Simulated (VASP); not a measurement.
Calculation: PW91 GGA, VASP's PBE PAW potentials (set 64) (plane waves; VASP).

Input for VASP

KPOINTS:
```
Automatic
0
G
8 8 8
```

### INCAR
```
SYSTEM = Mg2Sn
PREC = Accurate
ENCUT = 520
EDIFF = 1E-7
NELM = 100
ALGO = Normal
LREAL = .FALSE.
LASPH = .TRUE.
ISMEAR = 1
SIGMA = 0.1
GGA = 91
LMAXMIX = 4
LWAVE = .FALSE.
LCHARG = .FALSE.
ISIF = 2
```

### POSCAR
```
Mg2Sn
1
    0.0000000000     3.3331091034     3.3331091034
    3.3331091034     0.0000000000     3.3331091034
    3.3331091034     3.3331091034     0.0000000000
Mg Sn
2 1
Direct
  0.2500000000   0.2500000000   0.2500000000
  0.7500000000   0.7500000000   0.7500000000
  0.0000000000   0.0000000000   1.0000000000
```

POTCAR, in this order: Mg Sn_d (PBE.64 set). Program: vasp_std.

The resulting files:

OSZICAR:
```
       N       E                     dE             d eps       ncg     rms          rms(c)
DAV:   1     0.898142488039E+02    0.89814E+02   -0.86473E+03   754   0.144E+03
DAV:   2    -0.210856691461E+00   -0.90025E+02   -0.87901E+02   774   0.328E+02
DAV:   3    -0.754961953354E+01   -0.73388E+01   -0.72879E+01   964   0.851E+01
DAV:   4    -0.773649335818E+01   -0.18687E+00   -0.18681E+00   883   0.149E+01
DAV:   5    -0.774387096301E+01   -0.73776E-02   -0.73775E-02  1064   0.278E+00    0.344E+00
DAV:   6    -0.751314741584E+01    0.23072E+00   -0.24345E-01   904   0.221E+00    0.193E+00
DAV:   7    -0.744743606296E+01    0.65711E-01   -0.22734E-01   899   0.351E+00    0.445E-01
DAV:   8    -0.744888648903E+01   -0.14504E-02   -0.13284E-02   879   0.151E+00    0.162E-01
DAV:   9    -0.744903382939E+01   -0.14734E-03   -0.10163E-03   929   0.437E-01    0.309E-02
DAV:  10    -0.744902778681E+01    0.60426E-05   -0.83775E-05   873   0.589E-02    0.116E-02
DAV:  11    -0.744903346932E+01   -0.56825E-05   -0.20211E-05   832   0.433E-02    0.747E-03
DAV:  12    -0.744903351381E+01   -0.44496E-07   -0.50700E-07   939   0.987E-03
   1 F= -.74490335E+01 E0= -.74492070E+01  d E =0.520424E-03
```

### OUTCAR
```
------------------------ aborting loop because EDIFF is reached ----------------------------------------
  FORCE on cell =-STRESS in cart. coord.  units (eV):
  Direction    XX          YY          ZZ          XY          YZ          ZX
  --------------------------------------------------------------------------------------
  Total        1.3477809      1.3477809      1.3477809     -0.0000000      0.0000000     -0.0000000
  in kB       29.1575673     29.1575673     29.1575673     -0.0000000      0.0000000     -0.0000000
  external PRESSURE =      29.1575673 kB  Pullay stress =       0.0000000 kB
  volume of cell :       74.06
      direct lattice vectors                 reciprocal lattice vectors
     0.000000000  3.333109103  3.333109103    -0.150010091  0.150010091  0.150010091
     3.333109103  0.000000000  3.333109103     0.150010091 -0.150010091  0.150010091
     3.333109103  3.333109103  0.000000000     0.150010091  0.150010091 -0.150010091
  FREE ENERGIE OF THE ION-ELECTRON SYSTEM (eV)
  ---------------------------------------------------
  free  energy   TOTEN  =        -7.4490335138 eV

  energy  without entropy=       -7.4495539380  energy(sigma->0) =       -7.44920699
```
(Selected blocks of OUTCAR.)

The compound is Mg2Sn in the antifluorite structure. This cell is one point of a volume scan, at 0.94 of the reference volume.
